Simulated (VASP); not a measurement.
Calculation: PBEsol GGA, VASP's PBE PAW potentials (set 64) (plane waves; VASP 6.6.1).

The input files of a VASP run:

File POSCAR:
```
Ag atom
1.0
 12.0000000000   0.0000000000   0.0000000000
  0.0000000000  12.5000000000   0.0000000000
  0.0000000000   0.0000000000  13.0000000000
Ag
1
Cartesian
  0.0000000000   0.0000000000   0.0000000000
```

**INCAR**
```
# general
SYSTEM  = Ag atom
PREC    = Normal
ENCUT   = 520
LREAL   = .False.   # projection in real space or not
LASPH   = .True.   # aspherical one-centre terms
ISYM    = 0

# electronic loop
EDIFF   = 1E-6   # SCF stop (eV)
NELM    = 200
ALGO    = All   # all-band CG
LMAXMIX = 4   # l cut-off of mixed one-centre charges

# smearing
ISMEAR  = 0
SIGMA   = 0.01   # width (eV)

# functional
GGA     = PS

# spin
ISPIN   = 2   # spin-polarised
MAGMOM  = 1
NUPDOWN = 1

# output
LWAVE   = .False.
LCHARG  = .False.
LORBIT  = 10
```

### KPOINTS
```
kpoints
0
G
  1 1 1
0 0 0
```

POTCAR, in this order: Ag (PBE.64 set). Program: vasp_gam. Read from the step before: WAVECAR.

Output

**OSZICAR**
```
       N       E                     dE             d eps       ncg     rms           ort
SDA:   1    -0.228519608904E+00   -0.22852E+00    0.00000E+00    10   0.797E-02   0.000E+00
CGA:   2    -0.230713851690E+00   -0.21942E-02   -0.21917E-02    10   0.213E-02   0.389E-04
CGA:   3    -0.231139642839E+00   -0.42579E-03   -0.42573E-03    10   0.212E-03  -0.891E-05
CGA:   4    -0.231234924754E+00   -0.95282E-04   -0.94495E-04    10   0.585E-04   0.338E-05
CGA:   5    -0.231266803168E+00   -0.31878E-04   -0.31569E-04    10   0.125E-04   0.974E-06
CGA:   6    -0.231271876890E+00   -0.50737E-05   -0.50620E-05    10   0.171E-05   0.858E-07
CGA:   7    -0.231272342286E+00   -0.46540E-06   -0.46661E-06    10   0.452E-06   0.403E-06
   1 F= -.23127234E+00 E0= -.23127234E+00  d E =-.266167E-13  mag=     1.0000
```

**OUTCAR**
```
------------------------ aborting loop because EDIFF is reached ----------------------------------------
  FORCE on cell =-STRESS in cart. coord.  units (eV):
  Direction    XX          YY          ZZ          XY          YZ          ZX
  --------------------------------------------------------------------------------------
  Total       -0.0123361     -0.0084606     -0.0105484     -0.0000000      0.0000000      0.0000000
  in kB       -0.0101357     -0.0069515     -0.0086669     -0.0000000      0.0000000      0.0000000
  external PRESSURE =      -0.0085847 kB  Pullay stress =       0.0000000 kB
  volume of cell :     1950.00
      direct lattice vectors                 reciprocal lattice vectors
    12.000000000  0.000000000  0.000000000     0.083333333  0.000000000  0.000000000
     0.000000000 12.500000000  0.000000000     0.000000000  0.080000000  0.000000000
     0.000000000  0.000000000 13.000000000     0.000000000  0.000000000  0.076923077
 POSITION                                       TOTAL-FORCE (eV/Angst)
 -----------------------------------------------------------------------------------
      0.00000      0.00000      0.00000         0.000000      0.000000      0.000000
 -----------------------------------------------------------------------------------
    total drift:                                0.000000      0.000000      0.000000
  FREE ENERGIE OF THE ION-ELECTRON SYSTEM (eV)
  ---------------------------------------------------
  free  energy   TOTEN  =        -0.2312723423 eV

  energy  without entropy=       -0.2312723423  energy(sigma->0) =       -0.23127234

 total charge

# of ion       s       p       d       tot
------------------------------------------
    1        0.368   0.000   9.342   9.711

 magnetization (x)

# of ion       s       p       d       tot
------------------------------------------
    1        0.368   0.000  -0.029   0.340
```
(Selected blocks of OUTCAR.)

The atom is in its ground configuration: a full 4d shell and one unpaired 5s electron.

The cell is a free atom in a box.
